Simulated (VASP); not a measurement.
# CH₃F: constrained molecular dynamics against held coordinates

CH₃F, molecule in box, 5 atoms in the cell. PBE, constrained or biased molecular dynamics; PAW potentials C, F, H (PBE set).

| Held coordinates | MD steps done | Energy drift (meV/atom/ps) | Spread of the total energy (meV/atom) | Largest error of a constraint | Time (s) |
|---|---|---|---|---|---|
| R 1 3 | 40 | -16.43 | 0.42 | 0.00000480 | 130 |
| R 1 4 | 40 | -11.32 | 0.46 | 0.00000500 | 136 |
| A 3 1 4 | 40 | -3.53 | 0.25 | 0.00000500 | 123 |
| M 1 3 4 | 40 | -13.37 | 0.49 | 0.00000500 | 144 |
| P 1 3 1 4 | 40 | -8.58 | 0.19 | 0.00000470 | 141 |
| W 1 3 1.31 9 14 | 40 | -10.92 | 0.32 | 0.00000490 | 133 |
| cX 1 | 40 | -428.60 | 5.28 | 0.00000500 | 150 |
| X 3 | 40 | -17.16 | 0.27 | 0.00000480 | 132 |
| difference of two bonds | 40 | -2.77 | 0.17 | 0.00000500 | 150 |
| norm of two bonds | 40 | -9.23 | 0.24 | 0.00000500 | 112 |
| coordination number | 40 | -12.11 | 0.31 | 0.00000490 | 145 |

Limits: the run is only 0.04 ps long, so its averages are rough.

## Input of the first row

INCAR:
```
PREC = Normal
EDIFF = 1E-5
LREAL = False
ALGO = Normal
NELMIN = 4
ISYM = 0
LWAVE = False
LCHARG = False
IBRION = 0
ISIF = 2
TEBEG = 300
POTIM = 1.0
RANDOM_SEED = 90617 0 0
ENCUT = 400
ISMEAR = 0
SIGMA = 0.02
MDALGO = 2
SMASS = 0
LBLUEOUT = True
NSW = 40
```

KPOINTS:
```
k-points
0
Gamma
  1 1 1
```

ICONST:
```
R 1 3 0
R 1 4 7
A 3 1 4 7
M 1 3 4 7
P 1 3 1 4 7
W 1 3 1.31 9 14 7
cX 1 7
X 3 7
```

POSCAR:
```
H3CF
1.0
    8.5000000000      0.0000000000      0.0000000000
    0.0000000000      8.0000000000      0.0000000000
    0.0000000000      0.0000000000      8.0000000000
C F H
1 1 3
Direct
    0.4837176400      0.4987687600      0.4873062500
    0.6184000000      0.4058437500      0.4652562500
    0.3816000000      0.4162937500      0.4790812400
    0.4773529400      0.5941562500      0.3898312500
    0.4873529400      0.5582187500      0.6101687500
```

Commands:
```
cat potpaw_PBE.64/C/POTCAR potpaw_PBE.64/F/POTCAR potpaw_PBE.64/H/POTCAR > POTCAR
mpirun -np 1 vasp_gam > vasp.out
```

ICONST of row 11:
```
R 1 3 0
R 1 4 0
D 1.3 1.3 0
```

VASP 6.6.1 took 130 s on 1 core (Intel Xeon Platinum 8375C @ 2.90GHz (Ice Lake)), a shared host.
